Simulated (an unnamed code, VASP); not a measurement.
## Cross-check of Cu3Ni4 (Ni(111) / 6 layers Cu(111) / Ni(111)) between VASP and the unnamed code

Wanted: the spread between two codes on one cell, functional and k mesh. The cell is taken from a series of runs on this material, whose earlier steps may have relaxed, scaled, displaced or heated it; both programs get it as it stands.

Method: plane waves, with VASP 6.6.1 beside it; PBEsol, in the unnamed code.

## (1) Starting point

The cell holds 14 atoms: 8 Ni and 6 Cu. Cell: a = 2.492 Å, b = 2.492 Å, c = 29.489 Å, α = 87.6°, β = 92.4°, γ = 120.0°. The structure's axis is c.

## (2) the unnamed code: single point, PBEsol

The unnamed code runs on its default PAW (the set named soft_2) files.

With cell and atoms fixed, the geometry can't cause a difference; cores, projectors, grids and the points listed under the comparison can.

input.yaml reads:

```yaml
crystal:
  lattice:
    - [2.4918442969, 0.0, 0.0]
    - [-1.2459221485, 2.1580004634, 0.0]
    - [-1.2459221485, 0.7193334878, 29.4540461301]
  atoms:
    - { symbol: Ni, position: [0.0115127496, 0.9884872504, 0.0345382488], spin: 1.0 }
    - { symbol: Ni, position: [0.3678715822, 0.6321284178, 0.1036147465], spin: 1.0 }
    - { symbol: Ni, position: [0.7242304147, 0.2757695853, 0.1726912442], spin: 1.0 }
    - { symbol: Ni, position: [0.0805892473, 0.9194107527, 0.2417677418], spin: 1.0 }
    - { symbol: Cu, position: [0.4378627752, 0.5621372248, 0.3135883255] }
    - { symbol: Cu, position: [0.7960509984, 0.2039490016, 0.3881529953] }
    - { symbol: Cu, position: [0.1542392217, 0.8457607783, 0.4627176651] }
    - { symbol: Cu, position: [0.512427445, 0.487572555, 0.5372823349] }
    - { symbol: Cu, position: [0.8706156682, 0.1293843318, 0.6118470047] }
    - { symbol: Cu, position: [0.2288038915, 0.7711961085, 0.6864116745] }
    - { symbol: Ni, position: [0.5860774194, 0.4139225806, 0.7582322582], spin: 1.0 }
    - { symbol: Ni, position: [0.9424362519, 0.0575637481, 0.8273087558], spin: 1.0 }
    - { symbol: Ni, position: [0.2987950845, 0.7012049155, 0.8963852535], spin: 1.0 }
    - { symbol: Ni, position: [0.6551539171, 0.3448460829, 0.9654617512], spin: 1.0 }
magnetization:
  spin_polarized: true
kpoints:
  mp_grid: { grid: [17, 17, 1] }
hamiltonian:
  xc: pbesol
scf:
  occupations: { method: fermi_dirac, width: 0.1 }
output:
  transmission:
    leads: [[0, 1]]
    kmesh: [34, 34]
    e_range: [-0.27, 0.27]
    de: 0.036
  write_potential: true
  write_density: true
  volumetric_format: npy
```

Launch:

```sh
$ dft run input.yaml --threads 4 --pin off --max-ram 8192MiB --backend cpu --events-out ev --progress --plain --runs-dir out
```

Numbers of over 12 decimals in the logs are rounded to 6 here.

The log of the run:

```text
Warning: crystal.symmetry: narrowed to the stabiliser of the k-point mesh — unitary ops 12 → 4; excluded 8 operations that carry a point of the 17×17×1 mesh (shift [0, 0, 0]) off the mesh (the run samples exactly the mesh kpoints.mp_grid names, as under crystal.symmetry.detect: false, and its converged state has the mesh's symmetry, not the crystal's; ε∞, the Born charges and the force constants of a linear response (`dielectric:` by the response, `phonons.method: dfpt`) are averaged over those of the crystal's operations that the state keeps within a tolerance, where `mesh_tensors`, `unaveraged_element` or `gamma_mean_max_change_ev_ang2` stands beside them; [rest of the remark cut]
Engine: dft, x86_64-unknown-linux-gnu
Pseudopotentials: kind: paw
Pseudopotential: Ni, paw, valence charge 18, recommended cutoff 420 eV (normal), Ni.paw
Pseudopotential: Cu, paw, valence charge 19, recommended cutoff 420 eV (normal), Cu.paw
Functional definition: PBEsol
  exchange = pbesol_x
  correlation = pbesol_c
Crystal: 14 atoms, lattice volume = 158.386 Å³
Basis set: ecut = 420 eV, 2997 PW (Γ)
Bands: 160, of which v1, the nominal top of the filled ones, is band 129 counted from 1 (128 counted from 0)
Symmetry: 4 space group operations
k-points: 81 of 289
Non-local potential: Ni, projectors of the file, l = 0: 3, l = 1: 2, l = 2: 3, l = 3: 1
Non-local potential: Cu, projectors of the file, l = 0: 3, l = 1: 2, l = 2: 3, l = 3: 1
PAW form: soft (Blöchl's): semilocal exchange-correlation on the pseudo side does not see the compensation charge
PAW frozen core: Ni, regenerated for the run's functional, and the local potential with it (the file was generated under x = pbe(κ = 0.804, μ = 0.219515), c = pbe(β = 0.066725))
PAW frozen core: Cu, regenerated for the run's functional, and the local potential with it (the file was generated under x = pbe(κ = 0.804, μ = 0.219515), c = pbe(β = 0.066725))
PAW one-centre angular grid: Ni, 590 points (default); XC on 64 Gauss nodes
PAW one-centre angular grid: Cu, 590 points (default); XC on 64 Gauss nodes
Initial density: superposition of atomic densities (chi_scale 0.1, normalization cell)
Starting moments: Σ|m| = 8 μB on 8 of 14 sites
Initial wavefunctions: pseudopotential atomic-orbital guess
Functional: x = pbesol(κ = 0.804, μ = 0.123457), c = pbesol(β = 0.046)
SCF iter   1: F=—  HF=-85970.425188 eV  |F-HF|=—  |Δ(HF+E_count)|=         —  Δρ=2.26e-1 (↑2.04e-1 ↓2.26e-1)  dr2=1.89e3  dr2_m=9.64e0  M=1.554 μB ∫|m|=1.751 μB  β_m=0.30  ethr=3.10e-3  ⟨swp⟩=4.6  Hψ=77252  notcnv=0  defer=953
Mixer restart at iter 1: flushing history
preconditioner: auto → Kerker (q_TF=auto, 2.959 Å⁻¹)  [metal: Δε(μ)=0.001 eV  Ē_g=9.078 eV  σ=0.100 eV  W_gap=0.00  n_scr=56 (ndim 8)  ℏωp=35.7 eV  f_vac=0.000  D(μ)=28.35/eV (n_scr^D=478)]
spin=Collinear: Kerker preconditioning applied to the charge; magnetization (m = ρ↑ − ρ↓) channel mixes plain (no charge-response kernel on spin).
SCF iter   2: F=—  HF=-85977.954910 eV  |F-HF|=—  |Δ(HF+E_count)|=    7.53e0  Δρ=7.41e-2 (↑6.65e-2 ↓7.41e-2)  dr2=1.53e1  dr2_m=1.60e-1  M=5.599 μB ∫|m|=6.021 μB  β_m=0.27  ethr=3.10e-3  ⟨swp⟩=3.0  Hψ=65508  notcnv=0  defer=2447
SCF iter   3: F=—  HF=-85969.942993 eV  |F-HF|=—  |Δ(HF+E_count)|=    8.01e0  Δρ=5.72e-2 (↑3.43e-2 ↓5.72e-2)  dr2=2.48e2  dr2_m=9.58e-1  M=3.639 μB ∫|m|=3.994 μB  β_m=0.24  ethr=3.10e-3  ⟨swp⟩=2.9  Hψ=56517  notcnv=0  defer=2711  recentre
SCF iter   4: F=—  HF=-85972.198892 eV  |F-HF|=—  |Δ(HF+E_count)|=    2.26e0  Δρ=4.77e-2 (↑2.18e-2 ↓4.77e-2)  dr2=2.02e2  dr2_m=5.70e-1  M=3.235 μB ∫|m|=3.649 μB  β_m=0.24  ethr=3.10e-3  ⟨swp⟩=2.1  Hψ=31369  notcnv=0  defer=2748
SCF iter   5: F=—  HF=-85972.668250 eV  |F-HF|=—  |Δ(HF+E_count)|=   4.69e-1  Δρ=4.07e-2 (↑2.04e-2 ↓4.07e-2)  dr2=1.69e2  dr2_m=3.81e-1  M=3.216 μB ∫|m|=3.651 μB  β_m=0.22  ethr=3.10e-3  ⟨swp⟩=2.0  Hψ=28196  notcnv=0  defer=2760
SCF iter   6: F=—  HF=-85972.765385 eV  |F-HF|=—  |Δ(HF+E_count)|=   9.71e-2  Δρ=2.63e-2 (↑1.80e-2 ↓2.63e-2)  dr2=9.93e1  dr2_m=1.19e-1  M=3.491 μB ∫|m|=3.966 μB  β_m=0.08  ethr=3.10e-3  ⟨swp⟩=2.1  Hψ=30553  notcnv=0  defer=2843
SCF iter   7: F=—  HF=-85972.608416 eV  |F-HF|=—  |Δ(HF+E_count)|=   1.57e-1  Δρ=1.92e-2 (↑1.46e-2 ↓1.92e-2)  dr2=5.76e1  dr2_m=3.24e-2  M=3.749 μB ∫|m|=4.240 μB  β_m=0.13  ethr=3.10e-3  ⟨swp⟩=2.0  Hψ=28221  notcnv=0  defer=2832
SCF iter   8: F=—  HF=-85972.279098 eV  |F-HF|=—  |Δ(HF+E_count)|=   3.29e-1  Δρ=3.06e-2 (↑2.52e-2 ↓3.06e-2)  dr2=7.42e1  dr2_m=9.77e-2  M=3.976 μB ∫|m|=4.440 μB  β_m=0.14  ethr=3.10e-3  ⟨swp⟩=2.0  Hψ=30410  notcnv=0  defer=2832
[...]
Free energy (F): -85972.293669 eV
Harris-Foulkes:  -85972.293670 eV  (|F-HF|=4.17e-8)
Internal energy: -85971.790031 eV  (E = F + TS)
E sigma→0 (E₀):  -85972.041850 eV
Entropy (-TS):   -0.503639 eV (-35.974 meV/atom)
Fermi energy:    17.259728 eV
--- Per-component energies (eV) ---
  E_band       = -4473.241390
  E_kinetic    = 4058.027333
  E_local      = -52037.876050  (includes V_loc(G=0)·N_el)
  E_nonlocal   = 7440.898466
  E_hartree    = 22255.566723
  E_xc         = -1208.479172
  E_vxc        = -1564.965773  (∫ρ·V_xc dr)
  E_paw        = -22515.574618  (= ΣΔE_a)
  E_vpaw       = -6880.467527  (= ΣTr[D̂ρ^β])
  E_aug_tail   = 0.005531  (compensation charges beyond the density's cutoff)
  E_ewald      = -43967.173767
  E_core_change = 2.815524  (= ΣΔE_core)
  E_smearing   = -0.503639  (= −TS)
  E_closure    = -0.000000  (closes the sum)
  Σ components = -85972.293669   (vs F -85972.293669, Δ=0.00e0)
--- Band table (eV; the first three rows and the last of 162) ---
  k-point 0 ↑: bands = [... 125 lower, 15.9758, 15.9762, 16.0299, 16.0304, 16.1337, 16.1342, 16.2990, 16.2996, ... 27 higher]
  k-point 1 ↑: bands = [... 125 lower, 15.9779, 15.9866, 16.0519, 16.0531, 16.1445, 16.1468, 16.1951, 16.3041, ... 27 higher]
  k-point 2 ↑: bands = [... 125 lower, 15.9421, 15.9810, 16.0677, 16.0954, 16.1673, 16.3153, 16.3602, 16.5005, ... 27 higher]
  k-point 80 ↓: bands = [... 125 lower, 17.5356, 17.5680, 17.6138, 17.6862, 17.8387, 18.1002, 18.5572, 18.8067, ... 27 higher]
--- Transmission ---
  basis      : 55 plane waves across, 40 finite elements along
  points     : 307, standing for a mesh of 34 x 34
  filling    : by the input's occupations and mesh, since the crystals that have channels conduct as metals do. If one of these is a semiconductor, that mesh has misplaced its level
  energies   : 16 from -0.270000 to 0.270000 eV about the Fermi level, 0.036000 eV apart; the leads are filled to 0.000000 eV, and channels, transmission and decay are at 0.018000 eV
  crystal 0  : Ni1, at the sites [0, 1], period 2.0346 Å, over 16.28 Å; its Hamiltonian steps by up to 1.1 meV
    offset         : up to 0.0000 Å between an atom of the period and one for which it stands
    filled         : 17.1 meV under the level at which it is neutral
    channels       : 6.358131e-1 up, 1.807958e0 down
    conductance    : 1.7332e15 S/m² at 300 K; may be off by some 0.0 % by where its bands' edges are placed, 1.6 % from the k-mesh, 1.2 % from the distance to neutral
    slowest decay  : 0.0801 /Å at (-0.0294, 0.0294)
  junction   : crystal 0 to crystal 0, 0.69 to 28.11 Å
    transmission   : 5.474563e-1 up, 5.893326e-1 down
    conductance    : 8.0309e14 S/m² at 300 K (8.2978e14 on every other point, 8.0167e14 on every other energy)
    error estimate : 0.2 % from the energy spacing and 0.8 % from band edges of the leads and from resonances (wavevectors taken as independent; lower de), 2.7 % from the k-mesh, 1.0 % from the steps of its leads' Hamiltonians or their offsets (lay more layers), 0.1 % from the distance to neutral
    resistance     : 2.9015e-4 Ω µm² beyond half of each lead's own
```

The job ended after 7.3 min (4 threads of Intel Xeon Platinum 8259CL at 2.50GHz (Skylake/Cascade Lake), shared host; peak memory 3 GiB).

Reading the cycles: dr2 is the Hartree energy of the density residual (eV), the measure of convergence; HF is the Harris–Foulkes estimate of the energy, which meets the free energy F at convergence.

[end of part 1 of 2]

[Lines on the potential files, build, host, timing and source positions are cut from VASP's logs without a mark.]

[Logs are printed without paths, hosts, clocks, repeated set-up lines and the standing remarks that a program may print on its own settings, such as how far it seeks lower states.]

[Hosts, paths, dates, database ids (printed as entryN), source tags and the programs' standing remarks are cut or masked in the printed files.]

[VASP runs that did not converge can be left out without a line of their own.]
